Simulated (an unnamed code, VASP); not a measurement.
## Ni5Au: VASP beside the unnamed code

File INCAR:

```
ALGO     = Normal         # electronic algorithm
EDIFF    = 1E-6           # SCF threshold, eV
ENCUT    = 520            # plane-wave cutoff, eV
GGA      = PS             # functional
ISIF     = 2              # what is computed and relaxed
ISMEAR   = -1             # smearing method
LASPH    = True           # aspherical terms in the spheres
LCHARG   = False          # write CHGCAR
LREAL    = False          # projectors in reciprocal space
LWAVE    = False          # write WAVECAR
NBANDS   = 40             # bands
NELM     = 60             # most SCF steps
PREC     = Accurate       # precision mode
SIGMA    = 0.0187         # smearing width, eV
```

Contents of KPOINTS:

```
k-points
0
Gamma
  5 5 5
```

POSCAR

```
Ni5Au
1.0
    2.3527280000      4.0750410000      0.0000000000
   -2.3527280000      4.0750410000      0.0000000000
    0.0000000000      0.0000000000      3.7391980000
Ni Au
5 1
Direct
    0.3333000000      0.3334000000      0.0000000000
    0.6666000000      0.6667000000      0.0000000000
    0.5000000000      0.5000000000      0.5000000000
    0.5000000000      0.0000000000      0.5000000000
    0.0000000000      0.5000000000      0.5000000000
    0.0000000000      0.0000000000      0.0000000000
```

Input for the unnamed code:

```yaml
crystal:
  lattice:
    - [2.352728, 4.075041, 0.0]
    - [-2.352728, 4.075041, 0.0]
    - [0.0, 0.0, 3.739198]
  atoms:
    - { symbol: Ni, position: [0.3333, 0.3334, 0.0] }
    - { symbol: Ni, position: [0.6666, 0.6667, 0.0] }
    - { symbol: Ni, position: [0.5, 0.5, 0.5] }
    - { symbol: Ni, position: [0.5, 0.0, 0.5] }
    - { symbol: Ni, position: [0.0, 0.5, 0.5] }
    - { symbol: Au, position: [0.0, 0.0, 0.0] }
  symmetry: { tolerance: 0.0003 }
kpoints:
  mp_grid: { grid: [5, 5, 5], shift: [0, 0, 0] }
magnetization:
  spin_polarized: false
scf:
  occupations: { method: fermi_dirac, width: 0.0187 }
hamiltonian:
  pseudopotentials: { kind: paw }
  xc: pbesol
basis:
  ecutwfc: 420
output:
  forces: true
  stress: true
  eigenvalues: true
```

The cell was built by a generator and needn't be a form met in nature.

Alike in both runs: task single point; functional PBEsol; k mesh 5 × 5 × 5; occupations fermi-dirac, width 0.0187 eV; no spin polarisation.

```csv
,VASP,unnamed code
version,VASP 6.6.1,unnamed code
potentials or method,"VASP PAW PBE potentials, release 64 (Ni, Au)",PAW plane waves
plane-wave cutoff (eV),520,420
valence electrons in the cell,61,109
```

```csv
,VASP,unnamed code,unnamed code less VASP
gap on the k mesh at the Fermi level (eV),none,none,-
pressure (GPa),3.3,3.5,+0.21
largest component of the traceless stress (GPa),11.87,11.99,+0.115
```

A gap of «none» marks a metal or a gap that the smearing closes. The functional is the same, so the differences come from potentials, cutoffs and numerics. The two sets of potentials don't hold the same shells in valence. The unnamed code warned: «structure_snapped_to_symmetry».

Caveats: the PAW data sets were made with another functional, which shifts forces and pressure a little (VASP). The runs have no spin-orbit coupling, so splittings on Au are missing. Spin polarisation is off, so any magnetic state and its effect on volume and gap are missing.

How long it took:

- unnamed code: 4.3 s of wall time on 1 thread of an Intel Xeon Platinum 8375C (Ice Lake), started by `dft run input.yaml --threads 1 --pin off --max-ram 2560MiB --backend cpu --events-out ev --progress --plain --runs-dir out`.

Each run was timed once on a host shared with other jobs, which can slow it. A run may also have computed things that aren't shown. The unnamed code was a development build. These times show the scale of the cost.
